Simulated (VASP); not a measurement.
InP (zinc blende): the PBEsol gap over mesh and path against the volume, with the cell scaled uniformly; PBEsol's own equilibrium is at 25.380 Å³/atom. VASP (PAW), 400 eV cut-off, 9×9×9 Γ-centred mesh, Gaussian smearing of 0.050 eV, potentials In_d P.  Fit the value as a straight line in ln V.

| V (Å³/atom) | PBEsol gap over mesh and path (eV) |
|---|---|
| 22.335 | 1.243 |
| 23.096 | 1.070 |
| 23.858 | 0.900 |
| 24.619 | 0.733 |
| 25.38 | 0.569 |
| 26.142 | 0.411 |

Task: Fit the rows as the text says and predict the value at 26.903.

Result: The slope against ln V is -5.29 eV, the volume deformation potential of this gap. The line misses the rows by up to 0.003 and gives 0.261 at 26.903. The run gave 0.256, -0.005 from the line.

Left out are failed runs and those whose mesh is unfit for this quantity.

The compound is InP in the zinc blende structure.
